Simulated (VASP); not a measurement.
Input:

```
CELL_PARAMETERS angstrom
      7.89216     0.00000     0.00000
      0.00000     7.89216     0.00000
      0.00000     0.00000    11.83823
ATOMIC_POSITIONS crystal
  Sr 0.00402 0.00497 0.00345
  Sr 0.00100 0.00375 0.33599
  Sr 0.99899 0.00064 0.65864
  Sr 0.00433 0.49539 0.00344
  Sr 0.00267 0.49718 0.33697
  Sr 0.00060 0.50026 0.65770
  Sr 0.49610 0.00515 0.00340
  Sr 0.49840 0.00297 0.33579
  Sr 0.50041 0.99966 0.65890
  Sr 0.49576 0.49519 0.00338
  Sr 0.49656 0.49769 0.33612
  Sr 0.49853 0.50106 0.65862
  Ti 0.25138 0.25501 0.17554
  Ti 0.25067 0.25402 0.81973
  Ti 0.25048 0.75326 0.16946
  Ti 0.24919 0.74752 0.49712
  Ti 0.25043 0.75310 0.82681
  Ti 0.75129 0.25214 0.16424
  Ti 0.75234 0.25067 0.49236
  Ti 0.75155 0.25183 0.82357
  Ti 0.75041 0.75198 0.16342
  Ti 0.74946 0.74964 0.49502
  Ti 0.75032 0.75208 0.83066
  O  0.24923 0.99997 0.16215
  O  0.00011 0.24886 0.16395
  O  0.24931 0.24932 0.00393
  O  0.25320 0.00226 0.50274
  O  0.00187 0.25310 0.50056
  O  0.25091 0.25043 0.33580
  O  0.24951 0.00205 0.84055
  O  0.00120 0.24925 0.84226
  O  0.25043 0.24978 0.66255
  O  0.24955 0.49810 0.16222
  O  0.99916 0.74803 0.16606
  O  0.25001 0.74783 0.99983
  O  0.24621 0.49835 0.50189
  O  0.00006 0.75091 0.50191
  O  0.24998 0.74963 0.33363
  O  0.24981 0.49657 0.83942
  O  0.00055 0.74786 0.83321
  O  0.25018 0.75014 0.66994
  O  0.74960 0.99856 0.16802
  O  0.49772 0.24919 0.16343
  O  0.74861 0.24949 0.00286
  O  0.75113 0.00175 0.50347
  O  0.49791 0.24627 0.49950
  O  0.74813 0.24960 0.33443
  O  0.74930 0.00046 0.83494
  O  0.49692 0.24955 0.84100
  O  0.74936 0.24973 0.67014
  O  0.74928 0.49970 0.16785
  O  0.50022 0.74772 0.16599
  O  0.74995 0.75031 0.00003
  O  0.74813 0.49984 0.50352
  O  0.49866 0.74804 0.50194
  O  0.74999 0.75044 0.33788
  O  0.74899 0.49796 0.83510
  O  0.49890 0.74753 0.83322
  O  0.74980 0.75025 0.66637
  Al 0.25089 0.24955 0.49661
```
Cell charge +2.

Level of theory: PBE GGA, VASP's PBE PAW potentials (set 64) (plane waves; VASP). Numerical set-up: PREC = Normal, LREAL = Auto, ISYM = 0, NELECT = 381.0, EDIFF = 1E-5, 400 eV cut-off, 1×1×1 Γ-centred mesh, Gaussian smearing of 0.050 eV, potentials Sr_sv Ti O Al. Starting moments (MAGMOM): 60*0.0167. The cell's moment is fixed (NUPDOWN = 1).

The cell is charged, with a uniform compensating background. The supercell is sampled at Γ alone, which is coarse: total energies, pressure and levels can be off, energies of defects by several tenths of an eV.

Q: The ions are relaxed. What does this cell relax into?

A: 
```
CELL_PARAMETERS angstrom
      7.89216     0.00000     0.00000
      0.00000     7.89216     0.00000
      0.00000     0.00000    11.83823
ATOMIC_POSITIONS crystal
  Sr 0.00784 0.00694 0.99356
  Sr 0.01074 0.00437 0.32726
  Sr 0.00820 0.00490 0.65998
  Sr 0.00844 0.50760 0.99273
  Sr 0.01178 0.50605 0.33003
  Sr 0.00989 0.51024 0.66056
  Sr 0.50676 0.00772 0.99272
  Sr 0.50310 0.00619 0.33005
  Sr 0.50805 0.00677 0.65908
  Sr 0.50618 0.50686 0.99182
  Sr 0.49952 0.50303 0.33298
  Sr 0.50627 0.50843 0.65966
  Ti 0.25933 0.26035 0.15819
  Ti 0.26098 0.26000 0.81879
  Ti 0.26126 0.75943 0.15614
  Ti 0.25862 0.76097 0.49079
  Ti 0.26078 0.76247 0.82289
  Ti 0.75897 0.26125 0.15785
  Ti 0.76142 0.25966 0.49070
  Ti 0.76210 0.26031 0.82178
  Ti 0.75917 0.75948 0.15631
  Ti 0.75994 0.75924 0.48918
  Ti 0.76102 0.76170 0.82306
  O  0.23317 0.99592 0.17058
  O  0.99578 0.23950 0.17764
  O  0.25100 0.25062 0.00405
  O  0.24798 0.00150 0.50322
  O  0.00466 0.25035 0.49862
  O  0.24946 0.24690 0.34083
  O  0.23696 0.99774 0.84062
  O  0.99680 0.23782 0.83965
  O  0.24872 0.24696 0.66253
  O  0.23330 0.49686 0.17363
  O  0.99409 0.73856 0.17383
  O  0.24855 0.74442 0.00227
  O  0.24871 0.49551 0.50342
  O  0.99819 0.73896 0.50787
  O  0.24502 0.75069 0.33657
  O  0.23683 0.49409 0.83690
  O  0.99566 0.73768 0.84131
  O  0.24361 0.75147 0.66926
  O  0.73493 0.99559 0.17343
  O  0.49508 0.23845 0.17882
  O  0.74722 0.24742 0.00407
  O  0.73959 0.99761 0.50789
  O  0.49237 0.24995 0.49819
  O  0.74857 0.24427 0.33712
  O  0.73688 0.99645 0.84120
  O  0.49512 0.23806 0.83787
  O  0.75038 0.24315 0.66691
  O  0.73407 0.49543 0.17598
  O  0.49464 0.73811 0.17629
  O  0.74382 0.74386 0.00295
  O  0.74008 0.49656 0.50856
  O  0.49723 0.73940 0.50830
  O  0.74786 0.74754 0.33704
  O  0.73711 0.49394 0.83852
  O  0.49486 0.73729 0.83857
  O  0.74868 0.74848 0.66978
  Al 0.25234 0.25247 0.49879
```
Cell charge +2. The cell ends with 1.00 μB, on the first 30 sites 0.00 0.00 0.00 0.00 0.00 0.00 0.00 0.00 0.00 0.00 0.00 0.00 -0.04 -0.02 -0.03 0.03 -0.02 -0.04 0.01 -0.02 -0.03 0.03 -0.02 0.08 0.14 0.01 -0.07 0.00 0.32 0.05 μB.

Q: How much energy does the relaxation gain?

A: The energy (σ→0) changes by -41.0 meV/atom, in 52 ionic steps.

The cell is a supercell with a defect, built from SrTiO3 (cubic perovskite, the ideal cubic form; the compound distorts at low or room temperature): Al_Ti, charge +2. Al on a Ti site is an acceptor with one hole when neutral, so this charge puts three holes into the oxygen valence band. In the relaxed cell the Ti ions are shifted against the oxygens throughout, a polar distortion of the whole host, which real SrTiO3 doesn't show in bulk and which the Γ-only sampling can exaggerate. The energy gain includes this distortion and is counted from a start whose ions are already displaced from the ideal sites in a regular pattern, so it isn't the relaxation energy of the defect alone. It is a hypothetical charge state, not a usual one of this defect, and only a total moment of 1 μB was run, not the three holes with parallel spins.
